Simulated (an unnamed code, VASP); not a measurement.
# SiSe2 in two plane-wave programs, part 2 of 2

Aim: how closely do two programs agree when they are given the same cell, functional and k mesh? The cell is taken from a series of runs on this material, whose earlier steps may have relaxed, scaled, displaced or heated it; both programs get it as it stands.

VASP 6.6.1 and the unnamed code.

So far: Set-up; the unnamed code: zone-centre phonons, PBE.

### 3. VASP: zone-centre phonons, PBE

Level of this step: PBE; plane waves and PAW (Si, Se) (VASP).

The same cell, functional, mesh and smearing now go to VASP, with its own data sets.

Lines of VASP's logs that name or quote its potential files are left out.

The input, INCAR:

```
SYSTEM = SiSe2
PREC = Accurate
ENCUT = 500
EDIFF = 1E-08
NELM = 120
ISMEAR = 1
SIGMA = 0.2
LREAL = .FALSE.
ALGO = Normal
GGA = PE
NBANDS = 14
LORBIT = 11
LWAVE = .FALSE.
LCHARG = .FALSE.
ISIF = 2
IBRION = 8
LASPH = .TRUE.
GGA_COMPAT = .FALSE.
NELMDL = -8
KPAR = 2
```

The input, POSCAR:

```
SiSe2
1.0
    3.4702728396      0.0000000000      0.0000000000
   -1.7351364198      2.9755885516      0.0000000000
    0.0000000000      0.0000000000     30.4600000000
Si Se
1 2
Direct
    0.3332369824      0.6664739647      0.3282994091
    0.6667148422      0.3334296843      0.3805411795
    0.6667148422      0.3334296843      0.2760576387
```

The input, KPOINTS:

```
Automatic mesh
0
Gamma
15 15 1
0 0 0
```

The projector-augmented-wave data sets are Si and Se (PBE family, release 64).

The run is started by

```bash
$ mpirun -np 2 vasp_std
```

Numbers of over 12 decimals in the logs are rounded to 6 here.

The log of the run:

```text
[banner, memory and clock lines left out]
running    2 mpi-ranks, on    1 nodes
 distrk:  each k-point on    1 cores,    2 groups
 distr:  one band on    1 cores,    1 groups

 POSCAR found type information on POSCAR SiSe
 POSCAR found :  2 types and       3 ions
 LDA part: xc-table for (Slater+PW92), standard interpolation
 POSCAR, INCAR and KPOINTS ok, starting setup
 FFT: planning ... GRIDC
 FFT: planning ... GRID_SOFT
 FFT: planning ... GRID
 WAVECAR not read
 entering main loop
       N       E                     dE             d eps       ncg     rms          rms(c)
DAV:   1     0.119316098512E+03    0.11932E+03   -0.44915E+03  1792   0.748E+02
DAV:   2     0.162180850378E+01   -0.11769E+03   -0.10948E+03  3106   0.132E+02
DAV:   3    -0.119856347940E+02   -0.13607E+02   -0.13297E+02  2380   0.590E+01
DAV:   4    -0.123572435157E+02   -0.37161E+00   -0.36965E+00  2456   0.116E+01
DAV:   5    -0.123641346019E+02   -0.68911E-02   -0.68893E-02  2354   0.159E+00
DAV:   6    -0.123643381384E+02   -0.20354E-03   -0.20353E-03  2462   0.290E-01
DAV:   7    -0.123643458189E+02   -0.76805E-05   -0.76803E-05  2462   0.529E-02
DAV:   8    -0.123643462380E+02   -0.41911E-06   -0.41882E-06  2670   0.112E-02    0.547E+00
DAV:   9    -0.122291795294E+02    0.13517E+00   -0.14172E-01  2170   0.209E+00    0.322E+00
DAV:  10    -0.122005933213E+02    0.28586E-01   -0.11976E-01  2302   0.196E+00    0.396E-01
DAV:  11    -0.122003708500E+02    0.22247E-03   -0.10246E-02  2254   0.611E-01    0.286E-01
DAV:  12    -0.122003016813E+02    0.69169E-04   -0.74087E-04  2554   0.177E-01    0.111E-01
DAV:  13    -0.122003301880E+02   -0.28507E-04   -0.18604E-04  2508   0.833E-02    0.371E-02
DAV:  14    -0.122003636299E+02   -0.33442E-04   -0.60914E-05  2362   0.454E-02    0.164E-02
[...]
DAV:  21    -0.122005320911E+02   -0.24191E-05   -0.39255E-08  2236   0.611E-04    0.291E-04
DAV:  22    -0.122005340968E+02   -0.20057E-05   -0.28310E-08  2194   0.566E-04    0.163E-04
DAV:  23    -0.122005345285E+02   -0.43171E-06   -0.69593E-09  2094   0.263E-04    0.144E-04
DAV:  24    -0.122005350892E+02   -0.56065E-06   -0.35850E-09  1916   0.220E-04    0.852E-05
DAV:  25    -0.122005352787E+02   -0.18956E-06    0.15014E-11  1754   0.109E-04    0.901E-05
DAV:  26    -0.122005354050E+02   -0.12624E-06    0.15530E-10  1718   0.904E-05    0.197E-05
DAV:  27    -0.122005354165E+02   -0.11558E-07    0.10457E-09  1820   0.376E-05    0.650E-06
DAV:  28    -0.122005354247E+02   -0.81584E-08    0.11396E-09  1472   0.213E-05
   1 F= -.12200535E+02 E0= -.12199834E+02  d E =-.210557E-02
 Linear response reoptimize wavefunctions to high precision
DAV:   1    -0.122005354272E+02   -0.25281E-08    0.11655E-09  1616   0.118E-05
DAV:   2    -0.122005354272E+02    0.38654E-10    0.11753E-09  1772   0.507E-06
DAV:   3    -0.122005354272E+02   -0.30923E-10    0.11764E-09  1532   0.219E-06
 Linear response DOF=           6
 Linear response progress:
  Degree of freedom:   1/  6
       N       E                     dE             d eps       ncg     rms          rms(c)
RMM:   1    -0.160786206036E-01   -0.16079E-01    0.50337E-03  7476   0.799E-01
RMM:   2    -0.144173519990E-01    0.16613E-02   -0.10157E-03  5146   0.193E-01    0.688E-02
RMM:   3    -0.143888754084E-01    0.28477E-04   -0.40090E-05  5108   0.378E-02    0.406E-02
RMM:   4    -0.143724400681E-01    0.16435E-04   -0.25048E-05  5093   0.303E-02    0.432E-03
RMM:   5    -0.143524270236E-01    0.20013E-04   -0.70402E-07  5472   0.572E-03    0.167E-03
RMM:   6    -0.143433308380E-01    0.90962E-05    0.12428E-07  5550   0.202E-03    0.558E-04
RMM:   7    -0.143440634217E-01   -0.73258E-06   -0.87454E-08  5469   0.729E-04    0.929E-05
RMM:   8    -0.143439284403E-01    0.13498E-06    0.43864E-09  5737   0.135E-04    0.312E-05
RMM:   9    -0.143440557629E-01   -0.12732E-06   -0.73085E-09  5626   0.624E-05    0.625E-06
RMM:  10    -0.143440293049E-01    0.26458E-07   -0.41929E-10  5825   0.125E-05    0.349E-06
RMM:  11    -0.143440317903E-01   -0.24854E-08   -0.36938E-09  5568   0.875E-06    0.718E-07
 first order change of Fermi-energy   0.90753E-04
 force on displaced ion       1 direction 1 :  -3.362  -0.001   0.000
 Linear response progress:
  Degree of freedom:   2/  6
       N       E                     dE             d eps       ncg     rms          rms(c)
RMM:   1    -0.160260839210E-01   -0.16026E-01    0.46582E-03  4215   0.797E-01
RMM:   2    -0.143441935619E-01    0.16819E-02   -0.10315E-03  2912   0.193E-01    0.690E-02
RMM:   3    -0.143143340562E-01    0.29860E-04   -0.38252E-05  2876   0.377E-02    0.406E-02
RMM:   4    -0.142972839994E-01    0.17050E-04   -0.20358E-05  2887   0.302E-02    0.439E-03
RMM:   5    -0.142787006088E-01    0.18583E-04   -0.84885E-07  3086   0.568E-03    0.172E-03
RMM:   6    -0.142691683273E-01    0.95323E-05   -0.16005E-07  3145   0.211E-03    0.553E-04
RMM:   7    -0.142698368689E-01   -0.66854E-06   -0.19813E-08  3115   0.726E-04    0.990E-05
RMM:   8    -0.142697417251E-01    0.95144E-07   -0.62711E-10  3260   0.139E-04    0.320E-05
RMM:   9    -0.142698660454E-01   -0.12432E-06    0.49102E-10  3174   0.631E-05    0.704E-06
RMM:  10    -0.142698417149E-01    0.24330E-07    0.40012E-10  3297   0.128E-05    0.420E-06
RMM:  11    -0.142698409192E-01    0.79562E-09   -0.17124E-11  3158   0.121E-05    0.170E-06
 first order change of Fermi-energy   0.12801E-01
 force on displaced ion       1 direction 2 :  -0.000  -3.586   0.000
 Linear response progress:
  Degree of freedom:   3/  6
       N       E                     dE             d eps       ncg     rms          rms(c)
RMM:   1    -0.340706640491E-01   -0.34071E-01    0.74821E-02  4617   0.104E+00
RMM:   2    -0.326052729602E-01    0.14654E-02   -0.21251E-03  2972   0.309E-01    0.120E-01
RMM:   3    -0.322022863556E-01    0.40299E-03   -0.44636E-04  3241   0.805E-02    0.796E-02
RMM:   4    -0.320171366991E-01    0.18515E-03   -0.10072E-04  3013   0.478E-02    0.428E-02
RMM:   5    -0.319313705983E-01    0.85766E-04   -0.47579E-05  3166   0.379E-02    0.890E-03
RMM:   6    -0.319497351799E-01   -0.18365E-04   -0.16897E-06  3172   0.783E-03    0.400E-03
RMM:   7    -0.319667503790E-01   -0.17015E-04   -0.55821E-07  3163   0.407E-03    0.539E-04
RMM:   8    -0.319664329643E-01    0.31741E-06   -0.42973E-08  3251   0.104E-03    0.332E-04
RMM:   9    -0.319660822114E-01    0.35075E-06   -0.46176E-08  3303   0.745E-04    0.954E-05
RMM:  10    -0.319662917013E-01   -0.20949E-06   -0.12943E-08  3239   0.297E-04    0.635E-05
RMM:  11    -0.319662887963E-01    0.29050E-08   -0.58374E-09  3386   0.339E-04    0.363E-05
 first order change of Fermi-energy  -0.34137E-05
 force on displaced ion       1 direction 3 :  -0.000   0.000 -11.123
 Linear response progress:
  Degree of freedom:   4/  6
       N       E                     dE             d eps       ncg     rms          rms(c)
RMM:   1    -0.738321141681E-01   -0.73832E-01    0.51147E-02  7434   0.157E+00
RMM:   2    -0.739880043751E-01   -0.15589E-03   -0.24893E-03  5047   0.297E-01    0.988E-02
RMM:   3    -0.742546618318E-01   -0.26666E-03   -0.12339E-04  5232   0.628E-02    0.547E-02
RMM:   4    -0.746979103662E-01   -0.44325E-03   -0.65722E-05  5228   0.451E-02    0.715E-03
RMM:   5    -0.746816404423E-01    0.16270E-04   -0.28311E-06  5519   0.962E-03    0.243E-03
RMM:   6    -0.746813350220E-01    0.30542E-06   -0.74395E-08  5709   0.191E-03    0.113E-03
RMM:   7    -0.746895171150E-01   -0.81821E-05   -0.25566E-08  5332   0.940E-04    0.235E-04
RMM:   8    -0.746912515188E-01   -0.17344E-05    0.75391E-09  5779   0.303E-04    0.618E-05
RMM:   9    -0.746912719768E-01   -0.20458E-07    0.48156E-08  5780   0.830E-05    0.280E-05
RMM:  10    -0.746912122156E-01    0.59761E-07    0.13658E-08  5616   0.544E-05    0.964E-06
RMM:  11    -0.746913188037E-01   -0.10659E-06    0.19887E-08  5965   0.136E-05    0.420E-06
RMM:  12    -0.746913385820E-01   -0.19778E-07    0.10536E-08  5382   0.847E-06    0.563E-07
RMM:  13    -0.746913374896E-01    0.10924E-08    0.67024E-09  4615   0.177E-06    0.262E-07
 first order change of Fermi-energy  -0.60494E-04
 force on displaced ion       2 direction 1 :   0.932   0.000   0.001
 Linear response progress:
  Degree of freedom:   5/  6
       N       E                     dE             d eps       ncg     rms          rms(c)
RMM:   1    -0.737400864223E-01   -0.73740E-01    0.48811E-02  4186   0.157E+00
RMM:   2    -0.737103261970E-01    0.29760E-04   -0.24662E-03  2867   0.298E-01    0.982E-02
RMM:   3    -0.739768645899E-01   -0.26654E-03   -0.11877E-04  2958   0.622E-02    0.546E-02
RMM:   4    -0.744201493455E-01   -0.44328E-03   -0.66152E-05  2958   0.447E-02    0.712E-03
RMM:   5    -0.744055017554E-01    0.14648E-04   -0.38925E-06  3184   0.918E-03    0.297E-03
RMM:   6    -0.744023980215E-01    0.31037E-05    0.25355E-07  3217   0.240E-03    0.134E-03
RMM:   7    -0.744086522024E-01   -0.62542E-05   -0.76791E-08  3189   0.946E-04    0.360E-04
RMM:   8    -0.744124934657E-01   -0.38413E-05    0.29274E-08  3057   0.434E-04    0.861E-05
RMM:   9    -0.744128682012E-01   -0.37474E-06    0.85741E-09  3283   0.152E-04    0.316E-05
RMM:  10    -0.744127599256E-01    0.10828E-06   -0.14871E-09  3285   0.532E-05    0.836E-06
RMM:  11    -0.744128397316E-01   -0.79806E-07   -0.40287E-09  3352   0.139E-05    0.430E-06
RMM:  12    -0.744128587449E-01   -0.19013E-07   -0.15598E-11  3255   0.922E-06    0.128E-06
RMM:  13    -0.744128633932E-01   -0.46483E-08    0.67736E-10  2998   0.468E-06    0.966E-07
 first order change of Fermi-energy  -0.65977E-02
 force on displaced ion       2 direction 2 :  -0.000   0.825  -0.050
 Linear response progress:
  Degree of freedom:   6/  6
       N       E                     dE             d eps       ncg     rms          rms(c)
RMM:   1    -0.125411931394E+00   -0.12541E+00    0.60506E-02  3973   0.159E+00
RMM:   2    -0.123189317267E+00    0.22226E-02   -0.32192E-03  2909   0.334E-01    0.111E-01
RMM:   3    -0.123006080469E+00    0.18324E-03   -0.23091E-04  3191   0.778E-02    0.607E-02
RMM:   4    -0.122949771074E+00    0.56309E-04   -0.72388E-05  3079   0.387E-02    0.348E-02
RMM:   5    -0.122960719431E+00   -0.10948E-04   -0.20142E-05  3218   0.240E-02    0.748E-03
RMM:   6    -0.122979517995E+00   -0.18799E-04   -0.71440E-07  3222   0.461E-03    0.225E-03
RMM:   7    -0.122985010722E+00   -0.54927E-05   -0.23185E-07  3219   0.226E-03    0.692E-04
RMM:   8    -0.122985912188E+00   -0.90147E-06   -0.63403E-08  3214   0.927E-04    0.360E-04
RMM:   9    -0.122989153831E+00   -0.32416E-05   -0.99656E-08  3284   0.969E-04    0.196E-04
RMM:  10    -0.122992736924E+00   -0.35831E-05   -0.12138E-07  3306   0.850E-04    0.902E-05
RMM:  11    -0.122993290803E+00   -0.55388E-06   -0.38066E-08  3440   0.360E-04    0.560E-05
RMM:  12    -0.122993356530E+00   -0.65727E-07   -0.31617E-08  3494   0.265E-04    0.269E-05
RMM:  13    -0.122993486933E+00   -0.13040E-06   -0.34750E-09  3453   0.140E-04    0.139E-05
RMM:  14    -0.122993548398E+00   -0.61465E-07    0.27572E-08  3509   0.912E-05    0.821E-06
RMM:  15    -0.122993569284E+00   -0.20886E-07    0.72625E-09  3510   0.623E-05    0.410E-06
RMM:  16    -0.122993596761E+00   -0.27477E-07    0.22014E-08  3446   0.258E-05    0.341E-06
RMM:  17    -0.122993605508E+00   -0.87474E-08   -0.41298E-09  3274   0.166E-05    0.134E-06
 first order change of Fermi-energy   0.10517E+00
 force on displaced ion       2 direction 3 :  -0.000  -0.056  -9.746
 Linear response finished
```

OUTCAR, selected parts (step 3):

```text
ion  position               nearest neighbor table
   1  0.333  0.666  0.328-   3 2.54   2 2.54   3 2.55   3 2.55   2 2.55   2 2.55
   2  0.667  0.333  0.381-   1 2.54   1 2.55   1 2.55
   3  0.667  0.333  0.276-   1 2.54   1 2.55   1 2.55

  LATTYP: Found a base centered orthorhombic cell.
 ALAT       =     3.4702728396
 B/A-ratio  =     1.7149017896
 C/A-ratio  =     8.7774078316

 Subroutine GETGRP returns: Found  4 space group operations
 (whereof  2 operations were pure point group operations)

The static configuration has the point symmetry C_1h.
 The point group associated with its full space group is C_2v.

 Found     64 irreducible k-points:

   k-points           NKPTS =     64   k-points in BZ     NKDIM =     64   number of bands    NBANDS=     14

   dimension x,y,z NGX =    28 NGY =   28 NGZ =  224
   dimension x,y,z NGXF=    56 NGYF=   56 NGZF=  448

   ENCUT  =  500.0 eV  36.75 Ry    6.06 a.u.   6.33  6.28 55.54*2*pi/ulx,y,z

   NELECT =      16.0000    total number of electrons

 k-points in reciprocal lattice and weights: Automatic mesh
   0.00000000  0.00000000  0.00000000       0.004
   0.06666667  0.00000000  0.00000000       0.018
   0.13333333  0.00000000  0.00000000       0.018
   0.20000000  0.00000000  0.00000000       0.018
   0.26666667  0.00000000  0.00000000       0.018
   0.33333333 -0.00000000  0.00000000       0.018
   0.40000000 -0.00000000  0.00000000       0.018
   0.46666667 -0.00000000  0.00000000       0.018
   0.00000000  0.06666667  0.00000000       0.009
[...]
0.00000000  0.46666667  0.00000000       0.009
   0.06666667  0.46666667  0.00000000       0.009

 average (electrostatic) potential at core
       1 -93.9094       2 -61.5320       3 -61.5320

  Total       -0.5116268     -0.1297333      0.0592387      0.0000000      0.0000000      0.0000000
  in kB       -2.6061385     -0.6608391      0.3017515      0.0000000      0.0000000      0.0000000
  external PRESSURE =      -0.9884087 kB  Pullay stress =       0.0000000 kB

  energy-cutoff  :      500.00
  volume of cell :      314.53
      direct lattice vectors                 reciprocal lattice vectors
     3.470272840  0.000000000  0.000000000     0.288161780  0.168033984  0.000000000
    -1.735136420  2.975588552  0.000000000     0.000000000  0.336067969  0.000000000
     0.000000000  0.000000000 30.460000000     0.000000000  0.000000000  0.032829941

 POSITION                                       TOTAL-FORCE (eV/Angst)
 -----------------------------------------------------------------------------------
      0.00000      1.98315     10.00000         0.000000     -0.000576      0.000000
      1.73514      0.99215     11.59128        -0.000000      0.000288      0.020091
      1.73514      0.99215      8.40872        -0.000000      0.000288     -0.020091
 -----------------------------------------------------------------------------------
    total drift:                               -0.000000     -0.000013     -0.000002

 Eigenvectors and eigenvalues of the dynamical matrix
 ----------------------------------------------------

   1 f  =   10.677152 THz    67.086523 2PiTHz  356.151447 cm-1    44.157132 meV
             X         Y         Z           dx          dy          dz
      0.000000  1.983152 10.000000     0.000000   -0.000000    0.921440
      1.735136  0.992150 11.591284    -0.000000   -0.001393   -0.274722
      1.735136  0.992150  8.408716    -0.000000    0.001393   -0.274722

   2 f  =    6.571523 THz    41.290100 2PiTHz  219.202427 cm-1    27.177625 meV
             X         Y         Z           dx          dy          dz
      0.000000  1.983152 10.000000     0.000000    0.087375    0.000000
      1.735136  0.992150 11.591284    -0.000000   -0.025919   -0.703925
      1.735136  0.992150  8.408716    -0.000000   -0.025919    0.703925

   3 f  =    6.058137 THz    38.064396 2PiTHz  202.077689 cm-1    25.054429 meV
             X         Y         Z           dx          dy          dz
      0.000000  1.983152 10.000000    -0.000000    0.917241   -0.000000
      1.735136  0.992150 11.591284     0.000000   -0.273579    0.067000
      1.735136  0.992150  8.408716    -0.000000   -0.273579   -0.067000

   4 f  =    5.870931 THz    36.888149 2PiTHz  195.833187 cm-1    24.280210 meV
             X         Y         Z           dx          dy          dz
      0.000000  1.983152 10.000000    -0.921261   -0.000000    0.000000
      1.735136  0.992150 11.591284     0.275026   -0.000000   -0.000000
      1.735136  0.992150  8.408716     0.275026   -0.000000    0.000000

   5 f  =    0.000376 THz     0.002359 2PiTHz    0.012525 cm-1     0.001553 meV
             X         Y         Z           dx          dy          dz
      0.000000  1.983152 10.000000    -0.000000   -0.000000   -0.388516
      1.735136  0.992150 11.591284    -0.000000   -0.000169   -0.651558
      1.735136  0.992150  8.408716    -0.000000    0.000169   -0.651558

   6 f/i=    0.001256 THz     0.007891 2PiTHz    0.041893 cm-1     0.005194 meV
             X         Y         Z           dx          dy          dz
      0.000000  1.983152 10.000000    -0.000000    0.388631   -0.000000
      1.735136  0.992150 11.591284    -0.000000    0.651524    0.000130
      1.735136  0.992150  8.408716    -0.000000    0.651524   -0.000130

   7 f/i=    0.002360 THz     0.014827 2PiTHz    0.078713 cm-1     0.009759 meV
             X         Y         Z           dx          dy          dz
      0.000000  1.983152 10.000000     0.388945    0.000000   -0.000000
      1.735136  0.992150 11.591284     0.651430    0.000000   -0.000000
      1.735136  0.992150  8.408716     0.651430    0.000000   -0.000000

   8 f/i=    3.264781 THz    20.513221 2PiTHz  108.901357 cm-1    13.502041 meV
             X         Y         Z           dx          dy          dz
      0.000000  1.983152 10.000000    -0.000000    0.000000   -0.001723
      1.735136  0.992150 11.591284     0.000000   -0.707105    0.000697
      1.735136  0.992150  8.408716    -0.000000    0.707105    0.000697

   9 f/i=    3.314605 THz    20.826277 2PiTHz  110.563318 cm-1    13.708098 meV
             X         Y         Z           dx          dy          dz
      0.000000  1.983152 10.000000    -0.000000   -0.000000    0.000000
      1.735136  0.992150 11.591284     0.707107   -0.000000    0.000000
      1.735136  0.992150  8.408716    -0.707107   -0.000000    0.000000

 ELASTIC MODULI CONTR FROM IONIC RELAXATION (kBar)
 Direction    XX          YY          ZZ          XY          YZ          ZX
 --------------------------------------------------------------------------------
 XX          -4.1062     -3.9713    -38.3980     -0.0000     -0.0000     -0.0000
 YY          -3.9713     -4.0185    -37.1056     -0.0000     -0.0000     -0.0000
 ZZ         -38.3980    -37.1056   -359.0735     -0.0000     -0.0000     -0.0000
 XY          -0.0000     -0.0000     -0.0000     -0.0420     -0.0000     -0.0000
 YZ          -0.0000     -0.0000     -0.0000     -0.0000     -0.0028     -0.0000
 ZX          -0.0000     -0.0000     -0.0000     -0.0000     -0.0000      0.0000
 --------------------------------------------------------------------------------
```

### 4. Side by side

Known differences besides the potentials themselves: the unnamed code cuts the interaction across the vacuum, VASP repeats the sheet without a dipole correction; the data sets hold 36 valence electrons in the unnamed code (on its PAW soft_1 files) and 16 in VASP; the cutoff is 420 eV in the unnamed code and 500 eV in VASP. Total energies have different zeros and are not compared.

The two programs side by side:

| quantity | unnamed code | VASP | difference |
| --- | --- | --- | --- |
| optical mode 1 (imaginary, printed as negative) (cm⁻¹) | -110.7 | -110.6 | -0.1 |
| optical mode 2 (imaginary, printed as negative) (cm⁻¹) | -108.9 | -108.9 | 0.0 |
| optical mode 3 (cm⁻¹) | 194.8 | 195.8 | -0.51 % |
| optical mode 4 (cm⁻¹) | 201.1 | 202.1 | -0.47 % |
| optical mode 5 (cm⁻¹) | 218.6 | 219.2 | -0.28 % |
| optical mode 6 (cm⁻¹) | 356.3 | 356.2 | +0.04 % |

Modes are paired by rising frequency, not by their patterns, so a pair may set unlike modes beside each other; they are those without the splitting of longitudinal modes. Where the cell holds vacuum, a pressure given here is an average over it and none of the material.

### 5. Results

* r.m.s. difference of the optical zone-centre modes, each program's sorted by frequency (zone-centre phonons, PBE): 0.62 cm⁻¹
* difference in optical mode 3 (zone-centre phonons, PBE): -0.5 %

**Reading.** The r.m.s. difference of the optical zone-centre modes, each program's sorted by frequency is 0.62 cm⁻¹ (zone-centre phonons, PBE). The data sets hold unlike numbers of valence electrons (36 in the unnamed code and 16 in VASP), so part of the differences may come from the potentials. Among the rows given in per cent, the largest difference of the zone-centre phonons, PBE pair is in optical mode 3, -0.5 %. How closely two codes agree says nothing of how well the functional describes the real material.

[Lines on the potential files, build, host, timing and source positions are cut from VASP's logs without a mark.]

[Logs are printed without paths, hosts, clocks, repeated set-up lines and the standing remarks that a program may print on its own settings, such as how far it seeks lower states.]

[Hosts, paths, dates, database ids (printed as entryN), source tags and the programs' standing remarks are cut or masked in the printed files.]

[VASP runs that did not converge can be left out without a line of their own.]
